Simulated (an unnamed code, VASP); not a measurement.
**One calculation of GaBiH2, two programs**

```
CELL_PARAMETERS angstrom
4.40910 0.00000 0.00000
-2.20455 3.81839 0.00000
0.00000 0.00000 32.00000
ATOMIC_POSITIONS crystal
Ga 0.33333 0.66667 0.51406
Bi 0.66667 0.33333 0.48594
H 0.33333 0.66667 0.56188
H 0.66667 0.33333 0.43000
```

The cell was built by a generator and needn't be a form met in nature.

Alike in both runs: task single point; functional PBE; dispersion D3(BJ); k mesh 6 × 6 × 1; occupations gaussian, width 0.1 eV; no spin polarisation.

|  | VASP | unnamed code |
| --- | --- | --- |
| version | VASP 6.6.1 | unnamed code |
| potentials or method | VASP PAW PBE potentials, release 64 (Ga_d, Bi_d, H) | scalar-relativistic, plane waves, PAW |
| plane-wave cutoff (eV) | 520 | 420 |
| valence electrons in the cell | 30 | 30 |

```csv
,VASP,unnamed code,unnamed code less VASP
gap on the k mesh at the Fermi level (eV),0.53,0.53,+0.007
least direct gap on the mesh (eV),0.53,0.53,+0.007
rms of the force components (eV/Å),0.216,0.229,+0.0125
```

Atom by atom the forces differ by 0.014 eV/Å (rms over components).

Caveats: spin-orbit coupling is left out, which as a rule narrows the gap of such compounds by several tenths of an eV. A hybrid or GW would open this gap; PBE tends to underestimate it.
